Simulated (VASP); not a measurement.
Input for VASP

File POSCAR:
```
SiC
1
    1.5708000000    -2.7207050000     0.0000000000
    1.5708000000     2.7207050000     0.0000000000
    0.0000000000     0.0000000000     5.1510000000
Si C
2 2
Cartesian
  0.6666670000   0.3333330000   0.5000000000
  0.3333330000   0.6666670000   0.0000000000
  0.6666670000   0.3333330000   0.8750000000
  0.3333330000   0.6666670000   0.3750000000
```

KPOINTS:
```
Automatic mesh
0
Gamma
6 6 4
0 0 0
```

INCAR:
```
SYSTEM = SiC
PREC = Accurate
ENCUT = 520
EDIFF = 1E-6
NELM = 100
ALGO = Normal
LREAL = .FALSE.
LASPH = .TRUE.
ISMEAR = 0
SIGMA = 0.05
GGA = PE
LWAVE = .FALSE.
LCHARG = .FALSE.
ISIF = 2
```

POTCAR, in this order: Si C (PBE.64 set). Program: vasp_std.

Output of the run:

### standard output
```
 POSCAR found type information on POSCAR SiC
 POSCAR found :  2 types and       4 ions
 Reading from existing POTCAR
 Reading from existing POTCAR
 LDA part: xc-table for (Slater+PW92), standard interpolation

 -----------------------------------------------------------------------------
|                                                                             |
|           W    W    AA    RRRRR   N    N  II  N    N   GGGG   !!!           |
|           W    W   A  A   R    R  NN   N  II  NN   N  G    G  !!!           |
|           W    W  A    A  R    R  N N  N  II  N N  N  G       !!!           |
|           W WW W  AAAAAA  RRRRR   N  N N  II  N  N N  G  GGG   !            |
|           WW  WW  A    A  R   R   N   NN  II  N   NN  G    G                |
|           W    W  A    A  R    R  N    N  II  N    N   GGGG   !!!           |
|                                                                             |
|     The distance between some ions is very small. Please check the          |
|     nearest-neighbor list in the OUTCAR file.                               |
|     I HOPE YOU KNOW WHAT YOU ARE DOING!                                     |
|                                                                             |
 -----------------------------------------------------------------------------

 POSCAR, INCAR and KPOINTS ok, starting setup
 WAVECAR not read
 entering main loop
       N       E                     dE             d eps       ncg     rms          rms(c)
DAV:   1     0.920396472209E+03    0.92040E+03   -0.13651E+04  3028   0.120E+03
DAV:   2     0.700170352818E+03   -0.22023E+03   -0.21208E+03  2656   0.464E+02
DAV:   3     0.678497823579E+03   -0.21673E+02   -0.20612E+02  2560   0.137E+02
DAV:   4     0.677923457611E+03   -0.57437E+00   -0.57249E+00  2388   0.192E+01
DAV:   5     0.677902895445E+03   -0.20562E-01   -0.20560E-01  2672   0.301E+00    0.857E+03
DAV:   6     0.909522833389E+03    0.23162E+03   -0.38839E+02  1824   0.188E+02    0.337E+03
DAV:   7     0.926648270515E+03    0.17125E+02   -0.13688E+02  2364   0.106E+02    0.505E+02
DAV:   8     0.927598801371E+03    0.95053E+00   -0.15983E+01  2384   0.407E+01    0.245E+02
DAV:   9     0.927949203309E+03    0.35040E+00   -0.15593E+00  2268   0.127E+01    0.138E+02
DAV:  10     0.927970894960E+03    0.21692E-01   -0.26677E-01  2468   0.463E+00    0.366E+01
DAV:  11     0.927965288100E+03   -0.56069E-02   -0.19977E-02  2148   0.143E+00    0.133E+01
DAV:  12     0.927962017772E+03   -0.32703E-02   -0.58928E-03  2552   0.626E-01    0.105E+01
DAV:  13     0.927961986271E+03   -0.31501E-04   -0.15708E-03  2516   0.386E-01    0.153E+00
DAV:  14     0.927961846319E+03   -0.13995E-03   -0.15075E-04  2052   0.121E-01    0.143E+00
DAV:  15     0.927961792228E+03   -0.54091E-04   -0.42327E-05  2248   0.686E-02    0.360E-01
DAV:  16     0.927961778399E+03   -0.13828E-04   -0.11407E-05  2104   0.314E-02    0.581E-02
DAV:  17     0.927961775658E+03   -0.27418E-05   -0.53780E-06  2212   0.219E-02    0.122E-01
DAV:  18     0.927961775777E+03    0.11921E-06   -0.56221E-07  1564   0.826E-03
   1 F= 0.92796178E+03 E0= 0.92796363E+03  d E =-.370345E-02
```

**OUTCAR**
```
------------------------ aborting loop because EDIFF is reached ----------------------------------------
  FORCE on cell =-STRESS in cart. coord.  units (eV):
  Direction    XX          YY          ZZ          XY          YZ          ZX
  --------------------------------------------------------------------------------------
  Total      235.3417073    235.8036037   1362.4713139   -246.8640255   -223.6080628    223.6723608
  in kB     8564.1761084   8580.9846984  49580.8601362  -8983.4777409  -8137.1842289   8139.5240596
  external PRESSURE =   22242.0069810 kB  Pullay stress =       0.0000000 kB
  volume of cell :       44.03
      direct lattice vectors                 reciprocal lattice vectors
     1.570800000 -2.720705000  0.000000000     0.318309142 -0.183775896  0.000000000
     1.570800000  2.720705000  0.000000000     0.318309142  0.183775896  0.000000000
     0.000000000  0.000000000  5.151000000     0.000000000  0.000000000  0.194137061
  FREE ENERGIE OF THE ION-ELECTRON SYSTEM (eV)
  ---------------------------------------------------
  free  energy   TOTEN  =       927.9617757768 eV

  energy  without entropy=      927.9654792296  energy(sigma->0) =      927.96362750
```
(Selected blocks of OUTCAR.)

Read the log: what went wrong, and how is it fixed?

The cause: fractional coordinates stand under the word Cartesian. The run ends without an error. Against the sound run, the energy per atom (σ→0) increases by 239.501 eV/atom; the pressure increases by 2233.35 GPa; the band gap falls by 2.35 eV. To mend it, correct POSCAR.
File POSCAR:
```
SiC
1
    1.5708000000    -2.7207050000     0.0000000000
    1.5708000000     2.7207050000     0.0000000000
    0.0000000000     0.0000000000     5.1510000000
Si C
2 2
Direct
  0.6666670000   0.3333330000   0.5000000000
  0.3333330000   0.6666670000   0.0000000000
  0.6666670000   0.3333330000   0.8750000000
  0.3333330000   0.6666670000   0.3750000000
```
The mended run (PBE GGA, plane waves, VASP's PBE PAW potentials (set 64)) converges, and its OSZICAR ends with
```
   1 F= -.30039778E+02 E0= -.30039778E+02  d E =-.281367E-15
```

The compound is SiC in the wurtzite structure, the rare 2H polytype. The cell was not relaxed at this level, atoms are displaced from their ideal sites.
